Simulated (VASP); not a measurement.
Computed with PBE GGA, VASP's PBE PAW potentials (set 64) (plane waves; VASP).

VASP ran on this input.

### POSCAR
```
AlB2
1
    1.5031607221    -2.6035502790    -0.0000000000
    1.5031607221     2.6035502790     0.0000000000
    0.0000000000     0.0000000000     3.2922172008
Al B
1 2
Direct
  0.0000000000   1.0000000000   0.0000000000
  0.3333330000   0.6666670000   0.5000000000
  0.6666670000   0.3333330000   0.5000000000
```

### KPOINTS
```
Automatic
0
gamma
12 12 8
0 0 0
```

**INCAR**
```
ENCUT = 600   # plane-wave cut-off (eV)
LWAVE = .FALSE.
LREAL = .FALSE.
PREC = Accurate
NELM = 100
LASPH = .TRUE.   # aspherical one-centre terms
ISIF = 2   # forces and stress, cell fixed
ALGO = Normal   # blocked Davidson
SYSTEM = AlB2
SIGMA = 0.1
ISMEAR = 1   # Methfessel-Paxton
LCHARG = .FALSE.
GGA = PE   # PBE
EDIFF = 1E-7
```

POTCAR, in this order: Al B (PBE.64 set). Program: vasp_std.

Output

**OUTCAR**
```
 ion  position               nearest neighbor table
   1  0.000  0.000  0.000-   2 2.39   3 2.39   2 2.39   3 2.39   3 2.39   3 2.39   2 2.39   2 2.39
                             3 2.39   3 2.39   2 2.39   2 2.39
   2  0.333  0.667  0.500-   3 1.74   3 1.74   3 1.74   1 2.39   1 2.39   1 2.39   1 2.39   1 2.39
                             1 2.39
   3  0.667  0.333  0.500-   2 1.74   2 1.74   2 1.74   1 2.39   1 2.39   1 2.39   1 2.39   1 2.39
                             1 2.39
  LATTYP: Found a hexagonal cell.
 ALAT       =     3.0063210427
 C/A-ratio  =     1.0950983458
 Subroutine PRICEL returns:
 Original cell was already a primitive cell.
 Subroutine GETGRP returns: Found 24 space group operations
The static configuration has the point symmetry D_6h.
The dynamic configuration has the point symmetry D_6h.
 Subroutine INISYM returns: Found 24 space group operations
 Subroutine IBZKPT returns following result:
 Found     95 irreducible k-points:

 Following reciprocal coordinates:
            Coordinates               Weight
  0.000000  0.000000  0.000000      1.000000
  0.083333  0.000000  0.000000      6.000000
  0.166667  0.000000  0.000000      6.000000
  0.250000  0.000000  0.000000      6.000000
  0.333333  0.000000  0.000000      6.000000
  0.416667  0.000000  0.000000      6.000000
  0.500000  0.000000  0.000000      3.000000
  0.083333  0.083333  0.000000      6.000000
  0.166667  0.083333  0.000000     12.000000
  0.250000  0.083333  0.000000     12.000000
  0.333333  0.083333  0.000000     12.000000
  0.416667  0.083333  0.000000     12.000000
  0.166667  0.166667  0.000000      6.000000
  0.250000  0.166667  0.000000     12.000000
  0.333333  0.166667  0.000000     12.000000
  0.416667  0.166667  0.000000      6.000000
  0.250000  0.250000  0.000000      6.000000
  0.333333  0.250000  0.000000     12.000000
  0.333333  0.333333  0.000000      2.000000
  0.000000  0.000000  0.125000      2.000000
  0.083333  0.000000  0.125000     12.000000
  0.166667  0.000000  0.125000     12.000000
  0.250000  0.000000  0.125000     12.000000
  0.333333  0.000000  0.125000     12.000000
  0.416667  0.000000  0.125000     12.000000
  0.500000  0.000000  0.125000      6.000000
  0.083333  0.083333  0.125000     12.000000
  0.166667  0.083333  0.125000     24.000000
  0.250000  0.083333  0.125000     24.000000
  0.333333  0.083333  0.125000     24.000000
  0.416667  0.083333  0.125000     24.000000
  0.166667  0.166667  0.125000     12.000000
  0.250000  0.166667  0.125000     24.000000
  0.333333  0.166667  0.125000     24.000000
  0.416667  0.166667  0.125000     12.000000
  0.250000  0.250000  0.125000     12.000000
  0.333333  0.250000  0.125000     24.000000
  0.333333  0.333333  0.125000      4.000000
  0.000000  0.000000  0.250000      2.000000
  0.083333  0.000000  0.250000     12.000000
   k-points           NKPTS =     95   k-points in BZ     NKDIM =     95   number of bands    NBANDS=      8
   number of dos      NEDOS =    301   number of ions     NIONS =      3
   total plane-waves  NPLWV =  16128
   dimension x,y,z NGX =    24 NGY =   24 NGZ =   28
   dimension x,y,z NGXF=    48 NGYF=   48 NGZF=   56
   ions per type =               1   2
   PREC   = accura    normal or accurate (medium, high low for compatibility)
   ISTART =      0    job   : 0-new  1-cont  2-samecut
   ICHARG =      2    charge: 1-file 2-atom 10-const
   ISPIN  =      1    spin polarized calculation?
   LNONCOLLINEAR =      F non collinear calculations
   LSORBIT =      F    spin-orbit coupling
   INIWAV =      1    electr: 0-lowe 1-rand  2-diag
   ENCUT  =  600.0 eV  44.10 Ry    6.64 a.u.   6.00  6.00  6.58*2*pi/ulx,y,z
...
```

File OSZICAR:
```
       N       E                     dE             d eps       ncg     rms          rms(c)
DAV:   1     0.831904752769E+01    0.83190E+01   -0.41527E+03  1576   0.977E+02
DAV:   2    -0.184535073182E+02   -0.26773E+02   -0.25897E+02  2152   0.132E+02
DAV:   3    -0.188412808827E+02   -0.38777E+00   -0.37966E+00  2056   0.181E+01
DAV:   4    -0.188423659128E+02   -0.10850E-02   -0.10849E-02  2408   0.865E-01
DAV:   5    -0.188423682187E+02   -0.23059E-05   -0.23049E-05  2112   0.179E-02    0.549E+00
DAV:   6    -0.174827686348E+02    0.13596E+01   -0.30002E+00  1712   0.102E+01    0.256E+00
DAV:   7    -0.172896351493E+02    0.19313E+00   -0.96860E-01  2008   0.578E+00    0.889E-01
DAV:   8    -0.172873568010E+02    0.22783E-02   -0.14017E-02  1688   0.133E+00    0.173E-01
DAV:   9    -0.172871940421E+02    0.16276E-03   -0.12801E-03  2104   0.226E-01    0.678E-02
DAV:  10    -0.172871944148E+02   -0.37273E-06   -0.34858E-05  1968   0.532E-02    0.199E-02
DAV:  11    -0.172871951267E+02   -0.71183E-06   -0.16368E-06  2208   0.126E-02    0.418E-03
DAV:  12    -0.172871950748E+02    0.51880E-07   -0.13350E-08  1400   0.130E-03
   1 F= -.17287195E+02 E0= -.17287187E+02  d E =-.248850E-04
```

**OUTCAR**
```
------------------------ aborting loop because EDIFF is reached ----------------------------------------
  FORCE on cell =-STRESS in cart. coord.  units (eV):
  Direction    XX          YY          ZZ          XY          YZ          ZX
  --------------------------------------------------------------------------------------
  Total        0.0656193      0.0656193      0.0002203      0.0000000     -0.0000000     -0.0000000
  in kB        4.0799249      4.0799235      0.0136975      0.0000000     -0.0000000     -0.0000000
  external PRESSURE =       2.7245153 kB  Pullay stress =       0.0000000 kB
  volume of cell :       25.77
      direct lattice vectors                 reciprocal lattice vectors
     1.503160722 -2.603550279  0.000000000     0.332632428 -0.192045456  0.000000000
     1.503160722  2.603550279  0.000000000     0.332632428  0.192045456  0.000000000
     0.000000000  0.000000000  3.292217201     0.000000000  0.000000000  0.303746666
 POSITION                                       TOTAL-FORCE (eV/Angst)
 -----------------------------------------------------------------------------------
      0.00000      0.00000      0.00000         0.000000      0.000000      0.000000
      1.50316      0.86785      1.64611        -0.000000     -0.000000      0.000000
      1.50316     -0.86785      1.64611         0.000000      0.000000      0.000000
 -----------------------------------------------------------------------------------
    total drift:                                0.000000     -0.000000      0.000000
  FREE ENERGIE OF THE ION-ELECTRON SYSTEM (eV)
  ---------------------------------------------------
  free  energy   TOTEN  =       -17.2871950748 eV

  energy  without entropy=      -17.2871701898  energy(sigma->0) =      -17.28718678
```
(Selected blocks of OUTCAR.)

The compound is AlB2 in the AlB2 type structure. It was relaxed first. The electron count is odd and the run is not spin-polarised, which forces a metal.
